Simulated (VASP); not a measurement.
OSZICAR of a VASP run on DyScO3 (space group Pnma):

OSZICAR:
```
       N       E                     dE             d eps       ncg     rms          rms(c)
DAV:   1     0.290171788066E+04    0.29017E+04   -0.45704E+04  2689   0.215E+03
DAV:   2     0.749111611223E+03   -0.21526E+04   -0.19507E+04  2255   0.710E+02
DAV:   3    -0.799893398684E+01   -0.75711E+03   -0.64035E+03  2552   0.290E+02
DAV:   4    -0.191564927637E+03   -0.18357E+03   -0.17875E+03  3262   0.142E+02
DAV:   5    -0.208190701177E+03   -0.16626E+02   -0.16386E+02  3584   0.484E+01    0.928E+01
DAV:   6    -0.180814113250E+03    0.27377E+02   -0.13656E+02  3240   0.698E+01    0.256E+02
DAV:   7    -0.186402206075E+03   -0.55881E+01   -0.52905E+01  3448   0.270E+01    0.201E+02
DAV:   8    -0.212277423783E+03   -0.25875E+02   -0.10812E+02  2952   0.150E+02    0.152E+02
DAV:   9    -0.197978573630E+03    0.14299E+02   -0.67552E+01  2928   0.414E+01    0.166E+02
DAV:  10    -0.209295363557E+03   -0.11317E+02   -0.15895E+01  3304   0.251E+01    0.127E+02
DAV:  11    -0.200668738020E+03    0.86266E+01   -0.79511E+00  3464   0.148E+01    0.175E+02
DAV:  12    -0.217837017052E+03   -0.17168E+02   -0.16939E+01  3304   0.218E+01    0.201E+02
DAV:  13    -0.215519077944E+03    0.23179E+01   -0.82941E+00  3312   0.141E+01    0.257E+02
DAV:  14    -0.241829556782E+03   -0.26310E+02   -0.15475E+01  3472   0.196E+01    0.333E+02
DAV:  15    -0.239247851852E+03    0.25817E+01   -0.49405E+00  3680   0.967E+00    0.303E+02
DAV:  16    -0.239140633181E+03    0.10722E+00   -0.56525E-01  3792   0.389E+00    0.298E+02
DAV:  17    -0.241335487005E+03   -0.21949E+01   -0.43669E-01  3744   0.301E+00    0.306E+02
DAV:  18    -0.241534782151E+03   -0.19930E+00   -0.19172E+00  3384   0.420E+00    0.299E+02
DAV:  19    -0.242307691741E+03   -0.77291E+00   -0.30159E-01  3608   0.204E+00    0.301E+02
DAV:  20    -0.246358286798E+03   -0.40506E+01   -0.26502E+00  3400   0.744E+00    0.310E+02
DAV:  21    -0.238791197212E+03    0.75671E+01   -0.14477E+01  2968   0.142E+01    0.286E+02
DAV:  22    -0.233950041413E+03    0.48412E+01   -0.46843E+00  3320   0.783E+00    0.270E+02
DAV:  23    -0.195640248428E+03    0.38310E+02   -0.26385E+01  3072   0.150E+01    0.255E+02
DAV:  24    -0.820369128855E+02    0.11360E+03   -0.48277E+01  3216   0.243E+01    0.247E+02
DAV:  25    -0.215829377209E+03   -0.13379E+03   -0.97703E+01  3088   0.358E+01    0.190E+02
DAV:  26    -0.196145334922E+03    0.19684E+02   -0.66566E+01  3328   0.331E+01    0.889E+01
DAV:  27    -0.187635118117E+03    0.85102E+01   -0.17527E+01  3648   0.204E+01    0.588E+01
DAV:  28    -0.169403904499E+03    0.18231E+02   -0.17792E+01  2968   0.195E+01    0.426E+01
DAV:  29    -0.169763394739E+03   -0.35949E+00   -0.72424E+00  3552   0.135E+01    0.444E+01
DAV:  30    -0.166743102059E+03    0.30203E+01   -0.41672E+00  3344   0.117E+01    0.573E+01
DAV:  31    -0.166818868612E+03   -0.75767E-01   -0.40170E+00  3776   0.942E+00    0.100E+02
DAV:  32    -0.167196826967E+03   -0.37796E+00   -0.60873E-01  3408   0.215E+00    0.985E+01
DAV:  33    -0.164198953785E+03    0.29979E+01   -0.92665E-01  2912   0.560E+00    0.101E+02
DAV:  34    -0.161110772725E+03    0.30882E+01   -0.49626E+00  2872   0.112E+01    0.841E+01
DAV:  35    -0.157355930181E+03    0.37548E+01   -0.96574E-01  3240   0.392E+00    0.832E+01
DAV:  36    -0.157371652057E+03   -0.15722E-01   -0.11908E-01  3704   0.135E+00    0.810E+01
DAV:  37    -0.159941295976E+03   -0.25696E+01   -0.19773E-01  3056   0.181E+00    0.803E+01
DAV:  38    -0.160637524279E+03   -0.69623E+00   -0.31863E-02  3392   0.692E-01    0.803E+01
DAV:  39    -0.161517332227E+03   -0.87981E+00   -0.47835E-02  3216   0.130E+00    0.789E+01
DAV:  40    -0.170343438999E+03   -0.88261E+01   -0.34332E+00  2736   0.724E+00    0.829E+01
DAV:  41    -0.175664339380E+03   -0.53209E+01   -0.22647E+00  2984   0.884E+00    0.790E+01
DAV:  42    -0.169806134834E+03    0.58582E+01   -0.34875E+00  2928   0.129E+01    0.639E+01
DAV:  43    -0.165206543477E+03    0.45996E+01   -0.28438E+00  3128   0.120E+01    0.569E+01
DAV:  44    -0.162915652272E+03    0.22909E+01   -0.83075E-01  3408   0.516E+00    0.575E+01
DAV:  45    -0.161255516840E+03    0.16601E+01   -0.20165E-01  3360   0.208E+00    0.582E+01
DAV:  46    -0.160696983717E+03    0.55853E+00   -0.94712E-02  3616   0.120E+00    0.600E+01
DAV:  47    -0.160673548329E+03    0.23435E-01   -0.33229E-02  3784   0.559E-01    0.610E+01
DAV:  48    -0.160584469136E+03    0.89079E-01   -0.45673E-03  3688   0.422E-01    0.621E+01
DAV:  49    -0.160930605555E+03   -0.34614E+00   -0.30368E-02  3128   0.127E+00    0.626E+01
DAV:  50    -0.161370259499E+03   -0.43965E+00   -0.10246E-01  2840   0.468E+00    0.612E+01
DAV:  51    -0.160432723592E+03    0.93754E+00   -0.13181E+00  3000   0.138E+01    0.605E+01
DAV:  52    -0.158523970757E+03    0.19088E+01   -0.81860E-01  3248   0.418E+00    0.612E+01
DAV:  53    -0.159367578009E+03   -0.84361E+00   -0.17712E-01  3480   0.173E+00    0.615E+01
DAV:  54    -0.159327089482E+03    0.40489E-01   -0.24584E-02  3776   0.521E-01    0.613E+01
DAV:  55    -0.159615414562E+03   -0.28833E+00   -0.50206E-02  3072   0.162E+00    0.601E+01
DAV:  56    -0.127722761005E+03    0.31893E+02   -0.14601E+01  2848   0.223E+01    0.562E+01
DAV:  57    -0.130893734683E+03   -0.31710E+01   -0.23877E+00  3112   0.129E+01    0.548E+01
DAV:  58    -0.146036689853E+03   -0.15143E+02   -0.50110E+00  3016   0.166E+01    0.570E+01
DAV:  59    -0.148637102969E+03   -0.26004E+01   -0.16473E+00  3608   0.870E+00    0.618E+01
DAV:  60    -0.147769529354E+03    0.86757E+00   -0.42030E-01  3344   0.437E+00    0.633E+01
DAV:  61    -0.190342402160E+03   -0.42573E+02   -0.56281E+01  2944   0.322E+01    0.681E+01
DAV:  62    -0.188812000029E+03    0.15304E+01   -0.45669E+00  3240   0.155E+01    0.690E+01
DAV:  63    -0.187716236789E+03    0.10958E+01   -0.76010E-01  3160   0.870E+00    0.686E+01
DAV:  64    -0.187243021704E+03    0.47322E+00   -0.37431E-01  3160   0.136E+01    0.748E+01
DAV:  65    -0.187344293817E+03   -0.10127E+00   -0.41605E-01  3496   0.884E+00    0.800E+01
DAV:  66    -0.184194831426E+03    0.31495E+01   -0.24603E+00  3048   0.207E+01    0.716E+01
DAV:  67    -0.184604834305E+03   -0.41000E+00   -0.93378E-01  3368   0.827E+00    0.732E+01
DAV:  68    -0.184912154344E+03   -0.30732E+00   -0.27061E-01  3576   0.392E+00    0.763E+01
DAV:  69    -0.185142213390E+03   -0.23006E+00   -0.91434E-02  3560   0.460E+00    0.794E+01
DAV:  70    -0.185270554456E+03   -0.12834E+00   -0.77000E-02  3608   0.365E+00    0.835E+01
DAV:  71    -0.185671759583E+03   -0.40121E+00   -0.70671E-01  3096   0.266E+01    0.129E+02
DAV:  72    -0.186125059769E+03   -0.45330E+00   -0.47760E-01  3424   0.994E+00    0.135E+02
DAV:  73    -0.186079042585E+03    0.46017E-01   -0.19987E-01  3672   0.378E+00    0.135E+02
DAV:  74    -0.186032490397E+03    0.46552E-01   -0.56736E-02  3872   0.225E+00    0.138E+02
DAV:  75    -0.185805975863E+03    0.22651E+00   -0.38760E-02  3536   0.495E+00    0.150E+02
DAV:  76    -0.185506416289E+03    0.29956E+00   -0.79115E-01  3104   0.227E+01    0.125E+02
DAV:  77    -0.185442328334E+03    0.64088E-01   -0.33523E-01  3192   0.160E+01    0.117E+02
DAV:  78    -0.185408233297E+03    0.34095E-01   -0.10536E-01  3184   0.100E+01    0.113E+02
DAV:  79    -0.185319882358E+03    0.88351E-01   -0.11262E-01  3216   0.628E+00    0.110E+02
DAV:  80    -0.185154174859E+03    0.16571E+00   -0.13879E-01  3464   0.451E+00    0.110E+02
DAV:  81    -0.187488970681E+03   -0.23348E+01   -0.12442E+00  2984   0.405E+01    0.414E+01
DAV:  82    -0.188199036529E+03   -0.71007E+00   -0.12250E+00  3480   0.142E+01    0.416E+01
DAV:  83    -0.188053653995E+03    0.14538E+00   -0.48395E-01  3624   0.447E+00    0.416E+01
DAV:  84    -0.188104752400E+03   -0.51098E-01   -0.15696E-01  3704   0.209E+00    0.415E+01
DAV:  85    -0.188160357674E+03   -0.55605E-01   -0.31047E-02  3648   0.297E+00    0.393E+01
DAV:  86    -0.186334988820E+03    0.18254E+01   -0.95929E-01  3096   0.232E+01    0.439E+01
DAV:  87    -0.185538077105E+03    0.79691E+00   -0.94895E-01  3432   0.145E+01    0.456E+01
DAV:  88    -0.185256016804E+03    0.28206E+00   -0.30399E-01  3424   0.806E+00    0.513E+01
DAV:  89    -0.185258889010E+03   -0.28722E-02   -0.14966E-01  3280   0.923E+00    0.524E+01
DAV:  90    -0.185460100383E+03   -0.20121E+00   -0.15732E-01  3224   0.128E+01    0.545E+01
DAV:  91    -0.184491153734E+03    0.96895E+00   -0.49980E-01  2904   0.199E+01    0.503E+01
DAV:  92    -0.185107779352E+03   -0.61663E+00   -0.42990E-01  3488   0.597E+00    0.482E+01
DAV:  93    -0.185323405963E+03   -0.21563E+00   -0.20905E-01  3784   0.371E+00    0.482E+01
DAV:  94    -0.185183496125E+03    0.13991E+00   -0.87765E-02  3048   0.829E+00    0.457E+01
DAV:  95    -0.185182015164E+03    0.14810E-02   -0.53529E-01  2960   0.177E+01    0.565E+01
DAV:  96    -0.184668063971E+03    0.51395E+00   -0.18448E+00  2856   0.473E+01    0.380E+01
DAV:  97    -0.185925896575E+03   -0.12578E+01   -0.48900E-01  3048   0.116E+01    0.379E+01
DAV:  98    -0.186139346883E+03   -0.21345E+00   -0.16856E-01  3320   0.580E+00    0.379E+01
DAV:  99    -0.185567228098E+03    0.57212E+00   -0.11225E-01  3056   0.117E+01    0.351E+01
DAV: 100    -0.185219619540E+03    0.34761E+00   -0.31400E-01  2952   0.199E+01
   1 F= -.18521962E+03 E0= -.18521962E+03  d E =-.116263E-13  mag=    19.6961
```

Q: Which electronic solver shows in the log?

A: It is blocked Davidson (ALGO = Normal, or the opening steps of other solvers). The INCAR had ALGO = Normal.

Q: How was spin treated?

A: Collinear spin (ISPIN = 2): the summary line carries one mag value, 19.70 μB in the cell.

Q: Can the final energy be trusted as converged?

A: Convergence was not reached. It stopped with EDIFF = 1E-6, NELM = 100 (PBE GGA, plane waves, VASP's PBE PAW potentials (set 64)).  The run has a spin-polarised start. Other spin orders were not tried in this run.

The structure comes from a computed database's DyScO3 entry; how it stands against other phases isn't given here. The cell was not relaxed at this level. The run is one of a series of settings (ENCUT = 280 against the base run), some of them coarse on purpose.
